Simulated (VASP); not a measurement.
# HfC (Pm-3m) in VASP: a series of runs

The runs below take HfC through density of states, with PBE.

Everything below comes from runs of VASP 6.6.1. Logs are shortened: lines on timing, memory, paths and dates and some standing lists are left out, and cuts for length are marked.

## (1) The crystal as given

Symmetry: Pm-3m, No. 221, cubic system. The conventional cell has a = 2.901 Å, b = 2.901 Å, c = 2.901 Å, α = 90.00°, β = 90.00°, γ = 90.00°. Hf (site symmetry m-3m) is surrounded by 8 C at 2.51 Å. Around C (site symmetry m-3m) lie 8 Hf at 2.51 Å.

The cell comes from a database or a generator and needn't be the stable form of this composition.

## (2) Density of states, PBE (volume scaled by 0.55, PAW files)

Contents of POSCAR:

```
HfC
1.0
    2.3772236952      0.0000000000      0.0000000000
    0.0000000000      2.3772236952      0.0000000000
    0.0000000000      0.0000000000      2.3772236952
Hf C
1 1
Direct
    0.0000000000      0.0000000000      0.0000000000
    0.5000000000      0.5000000000      0.5000000000
```

Contents of INCAR.step1:

```
PREC     = Accurate       # precision mode
ENCUT    = 520            # plane-wave cutoff, eV
EDIFF    = 1E-6           # SCF threshold, eV
ISMEAR   = -1             # smearing method
SIGMA    = 0.08           # smearing width, eV
LREAL    = F              # projectors in reciprocal space
LASPH    = T              # aspherical terms in the spheres
NELM     = 60             # most SCF steps
ALGO     = Normal         # electronic algorithm
ISIF     = 2              # what is computed and relaxed
LWAVE    = F              # write WAVECAR
LCHARG   = T              # write CHGCAR
LMAXMIX  = 4              # l up to which the mixer works
GGA      = PE             # functional
NBANDS   = 14             # bands
```

Contents of KPOINTS.step1:

```
regular mesh
0
Gamma
  14 14 14
```

Contents of INCAR.step2:

```
PREC     = Accurate       # precision mode
ENCUT    = 520            # plane-wave cutoff, eV
EDIFF    = 1E-6           # SCF threshold, eV
ISMEAR   = -5             # smearing method
SIGMA    = 0.08           # smearing width, eV
LREAL    = F              # projectors in reciprocal space
LASPH    = T              # aspherical terms in the spheres
NELM     = 60             # most SCF steps
ALGO     = Normal         # electronic algorithm
ISIF     = 2              # what is computed and relaxed
LWAVE    = F              # write WAVECAR
LCHARG   = F              # write CHGCAR
LMAXMIX  = 4              # l up to which the mixer works
GGA      = PE             # functional
LORBIT   = 11             # projections on sites
NEDOS    = 1001           # points of the DOS
ICHARG   = 11             # starting density
```

Contents of KPOINTS.step2:

```
regular mesh
0
Gamma
  21 21 21
```

Potentials or basis: VASP PAW PBE potentials, release 64 (Hf_pv, C).

Launch:

```sh
$ cat potpaw_PBE.64/Hf_pv/POTCAR potpaw_PBE.64/C/POTCAR > POTCAR
$ cp INCAR.step1 INCAR
$ cp KPOINTS.step1 KPOINTS
$ mpirun -np 1 vasp_std > vasp.out
$ cp INCAR.step2 INCAR
$ cp KPOINTS.step2 KPOINTS
$ mpirun -np 1 vasp_std > vasp.out
```

OUTCAR:

```text
PREC = Accurate
   ENCUT = 520
   EDIFF = 1E-6
   ISMEAR = -5
   LREAL = F
   LASPH = T
   NELM = 60
   ISIF = 2
   GGA = PE
   LORBIT = 11
   ICHARG = 11

 ion  position               nearest neighbor table
   1  0.000  0.000  0.000-   2 2.06   2 2.06   2 2.06   2 2.06   2 2.06   2 2.06   2 2.06   2 2.06

   2  0.500  0.500  0.500-   1 2.06   1 2.06   1 2.06   1 2.06   1 2.06   1 2.06   1 2.06   1 2.06

  LATTYP: Found a simple cubic cell.
 ALAT       =     2.3772236952

  Lattice vectors:

 A1 = (   2.3772236952,   0.0000000000,   0.0000000000)
 A2 = (   0.0000000000,   2.3772236952,   0.0000000000)
 A3 = (   0.0000000000,   0.0000000000,   2.3772236952)

Analysis of symmetry for initial positions (statically):
=====================================================================
 Subroutine PRICEL returns:
 Original cell was already a primitive cell.

 Routine SETGRP: Setting up the symmetry group for a
 simple cubic supercell.

 Subroutine GETGRP returns: Found 48 space group operations
 (whereof 48 operations were pure point group operations)
 out of a pool of 48 trial point group operations.

The static configuration has the point symmetry O_h .

Analysis of symmetry for dynamics (positions and initial velocities):
=====================================================================
 Subroutine PRICEL returns:
 Original cell was already a primitive cell.

 Routine SETGRP: Setting up the symmetry group for a
 simple cubic supercell.

 Subroutine GETGRP returns: Found 48 space group operations
 (whereof 48 operations were pure point group operations)
 out of a pool of 48 trial point group operations.

The dynamic configuration has the point symmetry O_h .

 Subroutine INISYM returns: Found 48 space group operations
 (whereof 48 operations are pure point group operations),
 and found     1 'primitive' translations

----------------------------------------------------------------------------------------

                                     Primitive cell

  volume of cell :      13.4341

  direct lattice vectors                    reciprocal lattice vectors
     2.377223695  0.000000000  0.000000000     0.420658772  0.000000000  0.000000000
     0.000000000  2.377223695  0.000000000     0.000000000  0.420658772  0.000000000
     0.000000000  0.000000000  2.377223695     0.000000000  0.000000000  0.420658772
[... 100 lines left out ...]
   EFERMI =   0.00;   METHOD = LEGACY
   ISMEAR =    -5;   SIGMA  =   0.08  broadening in eV -4-tet -1-fermi 0-gaus
   EFERMI_NEDOS =   21; number of points for ismear=-14 and -15
   IALGO  =     38    algorithm
   IMIX   =      4    mixing-type and parameters
     AMIX     =   0.40;   BMIX     =  1.00
     AMIX_MAG =   1.60;   BMIX_MAG =  1.00
  volume/ion in A,a.u.               =       6.72        45.33
  Fermi-wavevector in a.u.,A,eV,Ry     =   1.659768  3.136507 37.481747  2.754831
  Thomas-Fermi vector in A             =   2.747120
   LORBIT       =     11    0 simple, 1 ext, 2 COOP (PROOUT), +10 PAW based schemes
   GGA     = PE    functional components
   LHFCALC =     F    Hartree Fock is set to
   AEXX    =    0.0000 exact exchange contribution
   IVDW    =     0    specifies the selected vdW correction
   LEPSILON=     F    determine dielectric tensor
   LRPA    =     F    only Hartree local field effects (RPA)
 non-spin polarized calculation
 Fermi weights with tetrahedron method with Bloechl corrections
  energy-cutoff  :      520.00
  volume of cell :       13.43
 maximum number of plane-waves:       372
 NGX is ok and might be reduce to    18

 number of electron      13.9999996 magnetization

 Free energy of the ion-electron system (eV)
  ---------------------------------------------------
  ext. energy  EPLUGINS =         0.00000000
  ---------------------------------------------------
  free energy    TOTEN  =       -10.18667727 eV

  energy without entropy =      -10.18667727  energy(sigma->0) =      -10.18667727

 E-fermi :  12.7401     XC(G=0): -15.8233

 val. band max:       12.7945570903   @ k =   0.4286   0.2381   0.0952
 cond. band min:      12.6840240737   @ k =   0.3810   0.1429   0.1429
 fundamental gap:     -0.1105330165
 Fermi energy:        12.7401241985

 k-point     1 :       0.0000    0.0000    0.0000
  band No.  band energies     occupation
      1     -15.2837      2.00000
      2     -15.2837      2.00000
      3     -15.2837      2.00000
      4      -3.2092      2.00000
      5       7.9062      2.00000
      6       7.9062      2.00000
      7      15.2324      0.00000
      8      15.2324      0.00000
      9      15.2324      0.00000
     10      23.6749      0.00000
     11      23.6749      0.00000
[... 309 lines left out ...]
 k-point    24 :       0.1905    0.0952    0.0000
  band No.  band energies     occupation
      1     -17.3688      2.00000
      2     -15.6833      2.00000
      3     -15.0159      2.00000
      4      -0.9873      2.00000
      5       8.6431      2.00000
      6       9.3252      2.00000
      7      12.4658      1.90648
      8      13.1445     -0.00284
      9      16.0271      0.00000
     10      22.3895      0.00000
     11      24.5742      0.00000

 [... further k-points ...]

------------------------ aborting loop because EDIFF is reached ----------------------------------------

  FORCE on cell =-STRESS in cart. coord.  units (eV):
  Direction    XX          YY          ZZ          XY          YZ          ZX
  --------------------------------------------------------------------------------------
  -------------------------------------------------------------------------------------
  Total       33.2444415     33.2444415     33.2444415      0.0000000      0.0000000     -0.0000000
  in kB     3964.7834497   3964.7834497   3964.7834497      0.0000000      0.0000000     -0.0000000
  external PRESSURE =    3964.7834497 kB  Pullay stress =       0.0000000 kB

 VOLUME and BASIS-vectors are now :
 -----------------------------------------------------------------------------
  energy-cutoff  :      520.00
  volume of cell :       13.43
      direct lattice vectors                 reciprocal lattice vectors
     2.377223695  0.000000000  0.000000000     0.420658772  0.000000000  0.000000000
     0.000000000  2.377223695  0.000000000     0.000000000  0.420658772  0.000000000
     0.000000000  0.000000000  2.377223695     0.000000000  0.000000000  0.420658772

 POSITION                                       TOTAL-FORCE (eV/Angst)
 -----------------------------------------------------------------------------------
      0.00000      0.00000      0.00000         0.000000      0.000000      0.000000
      1.18861      1.18861      1.18861         0.000000      0.000000      0.000000
 -----------------------------------------------------------------------------------
    total drift:                                0.000000     -0.000000      0.000000

  FREE ENERGIE OF THE ION-ELECTRON SYSTEM (eV)
  ---------------------------------------------------
  free  energy   TOTEN  =       -10.1866772685 eV

  energy  without entropy=      -10.1866772685  energy(sigma->0) =      -10.18667727

 total charge

# of ion       s       p       d       tot
------------------------------------------
    1        0.556   7.310   3.299  11.164
    2        0.979   1.883   0.000   2.862
--------------------------------------------------
tot          1.535   9.192   3.299  14.026
```

Wall time 76 s (1 thread of AMD EPYC 7R13, shared host); peak memory 0.14 GiB.

Results:

```yaml
Valence_electrons_inside_the_program's_atomic_spheres: Hf 11.16; C 2.86
```

States per cell in windows of 0.5 eV (zero at the Fermi level; states under -8 eV left out):
| from (eV) | total | Hf1_d | C2_p | Hf1_p | Hf1_s | C2_s | C2_d |
| --- | --- | --- | --- | --- | --- | --- | --- |
| -8.0 | 0.15 | 0.07 | 0.04 | 0.02 | 0.01 | 0.01 | 0.00 |
| -7.5 | 0.20 | 0.08 | 0.06 | 0.03 | 0.02 | 0.01 | 0.00 |
| -7.0 | 0.30 | 0.12 | 0.09 | 0.04 | 0.04 | 0.01 | 0.00 |
| -6.5 | 0.49 | 0.18 | 0.14 | 0.07 | 0.07 | 0.01 | 0.00 |
| -6.0 | 0.40 | 0.14 | 0.12 | 0.08 | 0.04 | 0.01 | 0.00 |
| -5.5 | 0.31 | 0.11 | 0.09 | 0.06 | 0.03 | 0.01 | 0.00 |
| -5.0 | 0.29 | 0.12 | 0.08 | 0.06 | 0.02 | 0.01 | 0.00 |
| -4.5 | 0.35 | 0.19 | 0.08 | 0.06 | 0.01 | 0.01 | 0.00 |
| -4.0 | 0.31 | 0.16 | 0.08 | 0.07 | 0.01 | 0.01 | 0.00 |
| -3.5 | 0.38 | 0.20 | 0.10 | 0.09 | 0.00 | 0.01 | 0.00 |
| -3.0 | 0.35 | 0.15 | 0.10 | 0.10 | 0.00 | 0.01 | 0.00 |
| -2.5 | 0.29 | 0.09 | 0.10 | 0.10 | 0.00 | 0.01 | 0.00 |
| -2.0 | 0.22 | 0.10 | 0.07 | 0.03 | 0.00 | 0.01 | 0.00 |
| -1.5 | 0.32 | 0.14 | 0.11 | 0.03 | 0.01 | 0.01 | 0.00 |
| -1.0 | 0.68 | 0.28 | 0.25 | 0.09 | 0.02 | 0.01 | 0.00 |
| -0.5 | 0.57 | 0.24 | 0.20 | 0.08 | 0.02 | 0.01 | 0.00 |
| 0.0 | 0.50 | 0.24 | 0.15 | 0.08 | 0.02 | 0.01 | 0.00 |
| 0.5 | 0.34 | 0.18 | 0.09 | 0.07 | 0.00 | 0.00 | 0.00 |
| 1.0 | 0.31 | 0.19 | 0.07 | 0.07 | 0.01 | 0.00 | 0.00 |
| 1.5 | 0.21 | 0.12 | 0.05 | 0.05 | 0.01 | 0.00 | 0.00 |
| 2.0 | 0.15 | 0.09 | 0.03 | 0.04 | 0.01 | 0.00 | 0.00 |
| 2.5 | 0.17 | 0.10 | 0.04 | 0.04 | 0.01 | 0.00 | 0.00 |
| 3.0 | 0.12 | 0.08 | 0.02 | 0.02 | 0.00 | 0.00 | 0.00 |
| 3.5 | 0.11 | 0.07 | 0.01 | 0.02 | 0.00 | 0.00 | 0.00 |
| 4.0 | 0.10 | 0.07 | 0.01 | 0.02 | 0.00 | 0.00 | 0.00 |
| 4.5 | 0.13 | 0.09 | 0.01 | 0.02 | 0.00 | 0.00 | 0.00 |
| 5.0 | 0.17 | 0.13 | 0.01 | 0.03 | 0.01 | 0.00 | 0.00 |
| 5.5 | 0.31 | 0.23 | 0.01 | 0.06 | 0.01 | 0.00 | 0.00 |
| 6.0 | 0.40 | 0.30 | 0.02 | 0.08 | 0.02 | 0.00 | 0.00 |
| 6.5 | 0.25 | 0.18 | 0.01 | 0.06 | 0.01 | 0.00 | 0.00 |
| 7.0 | 0.21 | 0.15 | 0.01 | 0.05 | 0.01 | 0.00 | 0.00 |
| 7.5 | 0.23 | 0.15 | 0.02 | 0.05 | 0.01 | 0.01 | 0.00 |

Caveat: the cell as given lies far from equilibrium; tetrahedron occupations give inexact forces and stress in metals. The run has no spin-orbit coupling, so splittings on Hf are missing.

(Continued in part 2 of 2.)
